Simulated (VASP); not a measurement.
# Mg2Cl in VASP: single point with PBE

Aim: the single point of Mg2Cl with PBE.

All numbers are computed with VASP 6.6.1; they aren't measurements. Logs are shortened: lines on timing, memory, paths and dates and some standing lists are left out, and cuts for length are marked.

### 1 The sheet as given

The cell holds a sheet with vacuum, 3 atoms: a = 5.618 Å, b = 5.618 Å, c = 14.000 Å, α = 90.00°, β = 90.00°, γ = 120.00°.

The cell was built by a generator and needn't be a form met in nature.

### 2 Single point, PBE

Contents of INCAR:

```
ALGO = Normal
DIPOL = 0.5 0.5 0.500
EDIFF = 1E-6
ENCUT = 520
GGA = PE
IDIPOL = 3
ISIF = 2
ISMEAR = 0
LASPH = T
LCHARG = T
LDIPOL = T
LELF = T
LREAL = F
LVACPOTAV = T
LVHAR = T
LWAVE = F
NBANDS = 12
NELM = 100
PREC = Accurate
SIGMA = 0.1
```

Contents of KPOINTS:

```
k-points
0
Gamma
  6 6 1
```

Contents of POSCAR:

```
Mg2Cl
1.0
    5.6181610000      0.0000000000      0.0000000000
   -2.8090800000      4.8654700000      0.0000000000
    0.0000000000      0.0000000000     14.0000000000
Mg Cl
2 1
Direct
    0.6666666700      0.3333333300      0.5000000000
    0.3333333300      0.6666666700      0.5000000000
    0.0000000000      0.0000000000      0.5000000000
```

Potentials or basis: VASP PAW PBE potentials, release 64 (Mg, Cl).

On the command line:

```
$ cat potpaw_PBE.64/Mg/POTCAR potpaw_PBE.64/Cl/POTCAR > POTCAR
$ mpirun -np 1 vasp_std > vasp.out
```

OUTCAR:

```text
EDIFF = 1E-6
   ENCUT = 520
   GGA = PE
   ISIF = 2
   ISMEAR = 0
   LASPH = T
   LREAL = F
   NELM = 100
   PREC = Accurate

 ion  position               nearest neighbor table
   1  0.667  0.333  0.500-   2 3.24   2 3.24   2 3.24
   2  0.333  0.667  0.500-   1 3.24   1 3.24   1 3.24
   3  0.000  0.000  0.500-

  LATTYP: Found a hexagonal cell.
 ALAT       =     5.6181610000
 C/A-ratio  =     2.4919186189

  Lattice vectors:

 A1 = (   5.6181610000,   0.0000000000,   0.0000000000)
 A2 = (  -2.8090800000,   4.8654700000,   0.0000000000)
 A3 = (   0.0000000000,   0.0000000000,  14.0000000000)

Analysis of symmetry for initial positions (statically):
=====================================================================
 Subroutine PRICEL returns:
 Original cell was already a primitive cell.

 Routine SETGRP: Setting up the symmetry group for a
 hexagonal supercell.

 Subroutine GETGRP returns: Found 24 space group operations
 (whereof 24 operations were pure point group operations)
 out of a pool of 24 trial point group operations.

The static configuration has the point symmetry D_6h.

Analysis of symmetry for dynamics (positions and initial velocities):
=====================================================================
 Subroutine PRICEL returns:
 Original cell was already a primitive cell.

 Routine SETGRP: Setting up the symmetry group for a
 hexagonal supercell.

 Subroutine GETGRP returns: Found 24 space group operations
 (whereof 24 operations were pure point group operations)
 out of a pool of 24 trial point group operations.

The dynamic configuration has the point symmetry D_6h.

 Subroutine INISYM returns: Found 24 space group operations
 (whereof 24 operations are pure point group operations),
 and found     1 'primitive' translations

----------------------------------------------------------------------------------------

                                     Primitive cell

  volume of cell :     382.6899

  direct lattice vectors                    reciprocal lattice vectors
     5.618161000  0.000000000  0.000000000     0.177994187  0.102764977  0.000000000
    -2.809080000  4.865470000  0.000000000     0.000000000  0.205529990  0.000000000
     0.000000000  0.000000000 14.000000000     0.000000000  0.000000000  0.071428571

  length of vectors
     5.618161000  5.618160621 14.000000000     0.205529976  0.205529990  0.071428571

  position of ions in fractional coordinates (direct lattice)
     0.666666670  0.333333330  0.500000000
     0.333333330  0.666666670  0.500000000
     0.000000000  0.000000000  0.500000000

  ion indices of the primitive-cell ions
   primitive index   ion index
                 1           1
                 2           2
                 3           3

----------------------------------------------------------------------------------------

 KPOINTS: k-points

Automatic generation of k-mesh.
 Grid dimensions read from file:
 generate k-points for:    6    6    1

 Generating k-lattice:

  Cartesian coordinates                     Fractional coordinates (reciprocal lattice)
     0.029665698  0.017127496  0.000000000     0.166666667  0.000000000  0.000000000
     0.000000000  0.034254998  0.000000000     0.000000000  0.166666667  0.000000000
     0.000000000  0.000000000  0.071428571     0.000000000  0.000000000  1.000000000

  Length of vectors
     0.034254996  0.034254998  0.071428571

  Shift w.r.t. Gamma in fractional coordinates (k-lattice)
     0.000000000  0.000000000  0.000000000

 Subroutine IBZKPT returns following result:
 ===========================================

 Found      7 irreducible k-points:

 Following reciprocal coordinates:
            Coordinates               Weight
  0.000000  0.000000  0.000000      1.000000
  0.166667 -0.000000  0.000000      6.000000
  0.333333 -0.000000  0.000000      6.000000
  0.500000 -0.000000  0.000000      3.000000
  0.166667  0.166667  0.000000      6.000000
  0.333333  0.166667  0.000000     12.000000
  0.333333  0.333333  0.000000      2.000000
   k-points           NKPTS =      7   k-points in BZ     NKDIM =      7   number of bands    NBANDS=     12
   number of dos      NEDOS =    301   number of ions     NIONS =      3
   total plane-waves  NPLWV = 190512
   dimension x,y,z NGX =    42 NGY =   42 NGZ =  108
   dimension x,y,z NGXF=    84 NGYF=   84 NGZF=  216
   ions per type =               2   1
   NGX,Y,Z   is equivalent  to a cutoff of  12.43, 12.43, 12.82 a.u.
   NGXF,Y,Z  is equivalent  to a cutoff of  24.86, 24.86, 25.65 a.u.
 SYSTEM =  unknown system
   PREC   = accura    normal or accurate (medium, high low for compatibility)
   ISTART =      0    job   : 0-new  1-cont  2-samecut
   ICHARG =      2    charge: 1-file 2-atom 10-const
   ISPIN  =      1    spin polarized calculation?
   LNONCOLLINEAR =      F non collinear calculations
   LSORBIT =      F    spin-orbit coupling
   LASPH  =      T    aspherical Exc in radial PAW
   ENCUT  =  520.0 eV  38.22 Ry    6.18 a.u.  10.45 10.45 26.03*2*pi/ulx,y,z
   NELM   =    100;   NELMIN=  2; NELMDL= -5     # of ELM steps
   EDIFF  = 0.1E-05   stopping-criterion for ELM
   LREAL  =      F    real-space projection
   EDIFFG = 0.1E-04   stopping-criterion for IOM
   NSW    =      0    number of steps for IOM
   IBRION =     -1    ionic relax: 0-MD 1-quasi-New 2-CG
   NFREE  =      0    steps in history (QN), initial steepest desc. (CG)
   ISIF   =      2    stress and relaxation
   ISYM   =      2    0-nonsym 1-usesym 2-fastsym
   POTIM  = 0.5000    time-step for ionic-motion
   TEBEG  =    0.0;   TEEND  =   0.0 temperature during run
   PSTRESS=    0.0 pullay stress
   NELECT =      11.0000    total number of electrons
   NUPDOWN=      -1.0000    fix difference up-down
   EMIN   =  10.00;   EMAX   =-10.00  energy-range for DOS
   EFERMI =   0.00;   METHOD = LEGACY
   ISMEAR =     0;   SIGMA  =   0.10  broadening in eV -4-tet -1-fermi 0-gaus
   EFERMI_NEDOS =   21; number of points for ismear=-14 and -15
   IALGO  =     38    algorithm
   IMIX   =      4    mixing-type and parameters
     AMIX     =   0.40;   BMIX     =  1.00
     AMIX_MAG =   1.60;   BMIX_MAG =  1.00
  volume/ion in A,a.u.               =     127.56       860.84
  Fermi-wavevector in a.u.,A,eV,Ry     =   0.501484  0.947667  3.421672  0.251486
  Thomas-Fermi vector in A             =   1.510018
   LORBIT       =      0    0 simple, 1 ext, 2 COOP (PROOUT), +10 PAW based schemes
   GGA     = PE    functional components
   LHFCALC =     F    Hartree Fock is set to
   AEXX    =    0.0000 exact exchange contribution
   IVDW    =     0    specifies the selected vdW correction
   LEPSILON=     F    determine dielectric tensor
   LRPA    =     F    only Hartree local field effects (RPA)
 non-spin polarized calculation
 Gauss-broadening in eV      SIGMA  =   0.10
  energy-cutoff  :      520.00
  volume of cell :      382.69
 maximum number of plane-waves:     10334
 NGX is ok and might be reduce to    42
   NGX = 21   NGY = 21   NGZ = 53

 number of electron      10.9999999 magnetization

 dipolmoment           0.000000      0.000000      0.000000 electrons x Angstroem

 Free energy of the ion-electron system (eV)
  ---------------------------------------------------
  ext. energy  EPLUGINS =         0.00000000
  ---------------------------------------------------
  free energy    TOTEN  =        -4.59495533 eV

  energy without entropy =       -4.58566723  energy(sigma->0) =       -4.59031128

 E-fermi :  -2.5192     XC(G=0):  -2.6201

 val. band max:       -2.6665346390   @ k =   0.3333   0.1667   0.0000
 cond. band min:      -2.4615819327   @ k =   0.3333  -0.0000   0.0000
 fundamental gap:      0.2049527063
 Fermi energy:        -2.5191641621

 k-point     1 :       0.0000    0.0000    0.0000
  band No.  band energies     occupation
      1     -17.3388      2.00000
      2      -6.0080      2.00000
      3      -6.0080      2.00000
      4      -5.5604      2.00000
      5      -5.2580      2.00000
      6      -1.1272      0.00000
      7      -0.8466      0.00000
      8      -0.8466      0.00000
      9      -0.0733      0.00000
     10       0.6312      0.00000
     11       1.9641      0.00000
     12       2.1193      0.00000

 k-point     2 :       0.1667   -0.0000    0.0000
  band No.  band energies     occupation
      1     -17.3350      2.00000
      2      -6.3835      2.00000
      3      -6.0469      2.00000
      4      -5.5364      2.00000
      5      -4.6997      2.00000
      6      -1.7314      0.00000
      7      -1.0740      0.00000
      8      -0.6413      0.00000
      9       0.8103      0.00000
     10       1.1373      0.00000
     11       2.0232      0.00000
     12       2.1618      0.00000

 k-point     3 :       0.3333   -0.0000    0.0000
  band No.  band energies     occupation
      1     -17.3274      2.00000
      2      -6.7572      2.00000
      3      -6.1205      2.00000
      4      -5.4872      2.00000
      5      -3.9002      2.00000
      6      -2.4616      0.41545
      7      -0.9076      0.00000
      8      -0.1758      0.00000
      9       0.9931      0.00000
     10       1.3385      0.00000
     11       1.8298      0.00000
     12       2.5502      0.00000

 k-point     4 :       0.5000   -0.0000    0.0000
  band No.  band energies     occupation
      1     -17.3236      2.00000
      2      -6.8881      2.00000
      3      -6.1556      2.00000
      4      -5.4621      2.00000
      5      -3.5245      2.00000
      6      -2.6876      1.98279
      7      -0.7562      0.00000
      8       0.0996      0.00000
      9       0.5077      0.00000
     10       1.3710      0.00000
     11       2.2118      0.00000
     12       2.2733      0.00000

 k-point     5 :       0.1667    0.1667    0.0000
  band No.  band energies     occupation
      1     -17.3293      2.00000
      2      -6.6471      2.00000
      3      -6.1620      2.00000
      4      -5.4997      2.00000
      5      -4.0439      2.00000
      6      -2.2994      0.00189
      7      -0.9537      0.00000
      8      -0.4434      0.00000
      9       1.1654      0.00000
     10       1.2145      0.00000
     11       2.2854      0.00000
     12       2.3071      0.00000

 k-point     6 :       0.3333    0.1667    0.0000
  band No.  band energies     occupation
      1     -17.3236      2.00000
      2      -6.7989      2.00000
      3      -6.3111      2.00000
      4      -5.4624      2.00000
      5      -3.3143      2.00000
      6      -2.6665      1.96285
      7      -0.7050      0.00000
      8      -0.5446      0.00000
      9       0.3993      0.00000
     10       1.8391      0.00000
     11       2.3012      0.00000
     12       2.5553      0.00000

 k-point     7 :       0.3333    0.3333    0.0000
  band No.  band energies     occupation
      1     -17.3217      2.00000
      2      -6.6240      2.00000
      3      -6.6240      2.00000
      4      -5.4501      2.00000
      5      -2.7416      1.99834
      6      -2.7416      1.99834
      7      -1.1922      0.00000
      8      -0.2573      0.00000
      9      -0.2573      0.00000
     10       2.5225      0.00000
     11       2.7054      0.00000
     12       2.7056      0.00000

------------------------ aborting loop because EDIFF is reached ----------------------------------------

  FORCE on cell =-STRESS in cart. coord.  units (eV):
  Direction    XX          YY          ZZ          XY          YZ          ZX
  --------------------------------------------------------------------------------------
  -------------------------------------------------------------------------------------
  Total       -1.1937193     -1.1937192     -0.0113265     -0.0000001     -0.0000000      0.0000000
  in kB       -4.9976494     -4.9976491     -0.0474198     -0.0000005     -0.0000000      0.0000000
  external PRESSURE =      -3.3475727 kB  Pullay stress =       0.0000000 kB

 VOLUME and BASIS-vectors are now :
 -----------------------------------------------------------------------------
  energy-cutoff  :      520.00
  volume of cell :      382.69
      direct lattice vectors                 reciprocal lattice vectors
     5.618161000  0.000000000  0.000000000     0.177994187  0.102764977  0.000000000
    -2.809080000  4.865470000  0.000000000     0.000000000  0.205529990  0.000000000
     0.000000000  0.000000000 14.000000000     0.000000000  0.000000000  0.071428571

 POSITION                                       TOTAL-FORCE (eV/Angst)
 -----------------------------------------------------------------------------------
      2.80908      1.62182      7.00000        -0.000000     -0.000000      0.000000
      0.00000      3.24365      7.00000         0.000000      0.000000     -0.000000
      0.00000      0.00000      7.00000         0.000000      0.000000     -0.000000
 -----------------------------------------------------------------------------------
    total drift:                               -0.000000     -0.000000      0.000000

  FREE ENERGIE OF THE ION-ELECTRON SYSTEM (eV)
  ---------------------------------------------------
  free  energy   TOTEN  =        -4.5949553256 eV

  energy  without entropy=       -4.5856672268  energy(sigma->0) =       -4.59031128

 vacuum level on the upper side and lower side of the slab         1.261         1.261
```

Wall time 37 s (1 thread of Intel Xeon 6975P-C (Granite Rapids), shared host); peak memory 0.44 GiB.

Results:

* Free energy: -4.5950 eV
* Band gap on the k mesh: none (metal or under the smearing width)
* Work function of the upper face: 3.78 eV
* Work function of the lower face: 3.78 eV

Caveat: an odd number of electrons without spin polarisation forces a metal; a magnetic or distorted state may lie lower.
